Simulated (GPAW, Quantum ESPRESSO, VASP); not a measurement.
## One structure in several programs: NiS₂ (P1, 6 atoms in the cell)

Self-consistent single point, at a second geometry (atoms moved at random). First geometry:

```
NiS2
1.0
    4.07766     0.00000     0.00000
    0.00000     5.20147     0.00000
   -2.01029     0.00000     4.88022
Ni S
2 4
Direct
  0.75106   0.83360   0.74947
  0.24894   0.33360   0.25053
  0.26741   0.95001   0.41712
  0.73259   0.45001   0.58288
  0.76670   0.21643   0.91754
  0.23330   0.71643   0.08246
```

Second geometry:
```
CELL_PARAMETERS angstrom
      4.07766     0.00000     0.00000
      0.00000     5.20147     0.00000
     -2.01029     0.00000     4.88022
ATOMIC_POSITIONS crystal
  Ni 0.76692 0.83806 0.74794
  Ni 0.24093 0.33252 0.25638
  S  0.26220 0.94473 0.41572
  S  0.72946 0.43601 0.57954
  S  0.77283 0.21888 0.92127
  S  0.22765 0.72988 0.07915
```

Shared settings, as Quantum ESPRESSO writes them: occupations = smearing; smearing = fermi-dirac; degauss = 0.00147 Ry; K_POINTS = automatic 6 5 5 0 0 0. Potentials and cutoffs stand in the table.

| code | model | ΔF from the first geometry (meV/atom) | pressure (GPa) | largest force (eV/Å) | gap on the mesh (eV) | cutoff |
|---|---|---|---|---|---|---|
| VASP | PBEsol, VASP's PBE PAW potentials (set 64) | 22.7 | -1.26 | 1.287 | 0.054 | 300 eV |
| Quantum ESPRESSO | PBEsol, PSlibrary ultrasoft (PBE) pseudopotentials | 25.1 | -0.47 | 1.431 | 0.120 | 50 Ry |
| GPAW | PBEsol, GPAW PAW datasets PBEsol (made by gpaw-setup) | 24.0 | -0.14 | 1.381 | – | 850 eV |

Size of the force on each atom (eV/Å): Sizes of forces hide their directions.

| code | Ni1 | Ni2 | S3 | S4 | S5 | S6 |
|---|---|---|---|---|---|---|
| VASP | 0.804 | 0.426 | 0.875 | 1.066 | 0.542 | 1.287 |
| Quantum ESPRESSO | 0.833 | 0.443 | 1.067 | 1.200 | 0.667 | 1.431 |
| GPAW | 0.829 | 0.445 | 0.982 | 1.147 | 0.621 | 1.381 |

A dash marks a value that a program does not give, or that is left out as unsure.

No gap is tabulated for GPAW: it is not read from that output, or partly filled or unconverged empty levels leave it unsure.

Gaps are read on the mesh.

Spin polarisation is off in all three runs, so a magnetic state, if there is one, cannot be reached. The values are those of the non-magnetic state.

The spread over the programs that give each value: ΔF from the first geometry within 2.4 meV/atom; pressure within 1.12 GPa; largest force within 0.144 eV/Å; gap on the mesh within 0.066 eV.

VASP's run is marked for a possible Pulay error in its stress at this cutoff; no cutoff test was made.

The starting cell comes from a database of computed structures (which also holds hypothetical and non-ambient phases and stackings), without a prior relaxation at this level. For this run, on top of that: atoms moved at random.

Left out of this page: unnamed code, CP2K and SIESTA (not drawn, or without a comparable value).
